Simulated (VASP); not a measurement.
All values below come from LDA (Ceperley-Alder, Perdew-Zunger), VASP's LDA PAW potentials (set 64) (plane waves; VASP).

VASP input:

KPOINTS:
```
Automatic mesh
0
Gamma
9 9 9
0 0 0
```

**POSCAR**
```
PbS
1
   -0.0000000000     2.6073049872     2.6073049872
    2.6073049872     0.0000000000     2.6073049872
    2.6073049872     2.6073049872    -0.0000000000
Pb S
1 1
Direct
  0.0000000000   0.0000000000   0.0000000000
  0.5000000000   0.5000000000   0.5000000000
```

INCAR:
```
ALGO = Normal
EDIFF = 1E-6
EDIFFG = -0.02
ENCUT = 500
IBRION = 2
ISIF = 3
ISMEAR = 0
LASPH = .TRUE.
LCHARG = .FALSE.
LMAXMIX = 4
LREAL = .FALSE.
LWAVE = .FALSE.
NELM = 100
NSW = 40
PREC = Accurate
PSTRESS = 450
SIGMA = 0.05
SYSTEM = PbS
```

POTCAR, in this order: Pb_d S (LDA.64 set). Program: vasp_std.

Output

OUTCAR:
```
 ion  position               nearest neighbor table
   1  0.000  0.000  0.000-   2 2.61   2 2.61   2 2.61   2 2.61   2 2.61   2 2.61
   2  0.500  0.500  0.500-   1 2.61   1 2.61   1 2.61   1 2.61   1 2.61   1 2.61
  LATTYP: Found a face centered cubic cell.
 ALAT       =     5.2146099744
 Subroutine PRICEL returns:
 Original cell was already a primitive cell.
 Subroutine GETGRP returns: Found 48 space group operations
The static configuration has the point symmetry O_h .
The dynamic configuration has the point symmetry O_h .
 Subroutine INISYM returns: Found 48 space group operations
 Subroutine IBZKPT returns following result:
 Found     35 irreducible k-points:

 Following reciprocal coordinates:
            Coordinates               Weight
  0.000000  0.000000  0.000000      1.000000
  0.111111  0.000000  0.000000      8.000000
  0.222222  0.000000  0.000000      8.000000
  0.333333  0.000000  0.000000      8.000000
  0.444444  0.000000  0.000000      8.000000
  0.111111  0.111111  0.000000      6.000000
  0.222222  0.111111  0.000000     24.000000
  0.333333  0.111111  0.000000     24.000000
  0.444444  0.111111  0.000000     24.000000
 -0.444444  0.111111  0.000000     24.000000
 -0.333333  0.111111  0.000000     24.000000
 -0.222222  0.111111  0.000000     24.000000
 -0.111111  0.111111  0.000000     12.000000
  0.222222  0.222222  0.000000      6.000000
  0.333333  0.222222  0.000000     24.000000
  0.444444  0.222222  0.000000     24.000000
 -0.444444  0.222222  0.000000     24.000000
 -0.333333  0.222222  0.000000     24.000000
 -0.222222  0.222222  0.000000     12.000000
  0.333333  0.333333  0.000000      6.000000
  0.444444  0.333333  0.000000     24.000000
 -0.444444  0.333333  0.000000     24.000000
 -0.333333  0.333333  0.000000     12.000000
  0.444444  0.444444  0.000000      6.000000
...
```

**OSZICAR**
```
       N       E                     dE             d eps       ncg     rms          rms(c)
DAV:   1     0.159179564257E+03    0.15918E+03   -0.10164E+04   980   0.164E+03
DAV:   2     0.254930066117E+01   -0.15663E+03   -0.15334E+03  1040   0.390E+02
DAV:   3    -0.853755205447E+01   -0.11087E+02   -0.10803E+02  1300   0.104E+02
DAV:   4    -0.877322634316E+01   -0.23567E+00   -0.23551E+00  1120   0.160E+01
DAV:   5    -0.878162475376E+01   -0.83984E-02   -0.83981E-02  1436   0.310E+00    0.113E+01
DAV:   6    -0.848039526947E+01    0.30123E+00   -0.67430E-01  1390   0.105E+01    0.718E+00
DAV:   7    -0.846095862162E+01    0.19437E-01   -0.18653E-01  1260   0.328E+00    0.222E+00
DAV:   8    -0.845687828266E+01    0.40803E-02   -0.24164E-02  1380   0.210E+00    0.478E-01
DAV:   9    -0.845671082638E+01    0.16746E-03   -0.15299E-03  1226   0.511E-01    0.141E-01
DAV:  10    -0.845671221386E+01   -0.13875E-05   -0.21645E-04  1384   0.194E-01    0.458E-02
DAV:  11    -0.845670969270E+01    0.25212E-05   -0.18945E-05  1416   0.512E-02    0.847E-03
DAV:  12    -0.845670998406E+01   -0.29136E-06   -0.13837E-06   848   0.120E-02
   1 F= 0.14998069E+01 E0= 0.14998074E+01  d E =0.149981E+01
```

OUTCAR:
```
------------------------ aborting loop because EDIFF is reached ----------------------------------------
  FORCE on cell =-STRESS in cart. coord.  units (eV):
  Direction    XX          YY          ZZ          XY          YZ          ZX
  --------------------------------------------------------------------------------------
  Total        9.9916750      9.9916750      9.9916750      0.0000000      0.0000000      0.0000000
  in kB      451.5890258    451.5890258    451.5890258      0.0000000      0.0000000      0.0000000
  external PRESSURE =       1.5890258 kB  Pullay stress =     450.0000000 kB
  volume of cell :       35.45
      direct lattice vectors                 reciprocal lattice vectors
     0.000000000  2.607304987  2.607304987    -0.191768896  0.191768896  0.191768896
     2.607304987  0.000000000  2.607304987     0.191768896 -0.191768896  0.191768896
     2.607304987  2.607304987  0.000000000     0.191768896  0.191768896 -0.191768896
  FREE ENERGIE OF THE ION-ELECTRON SYSTEM (eV)
  ---------------------------------------------------
  free  energy   TOTEN  =        -8.4567099841 eV

  energy  without entropy=       -8.4567089768  energy(sigma->0) =       -8.45670948
  enthalpy is  TOTEN    =         1.4998068669 eV   P V=        9.9565168509

 reached required accuracy - stopping structural energy minimisation
```
(Selected blocks of OUTCAR.)

The compound is PbS in the rock salt structure. It was relaxed first under an external pressure of 45 GPa. Real PbS leaves the rock salt structure at far lower pressure, so this is a hypothetical phase, held by symmetry.
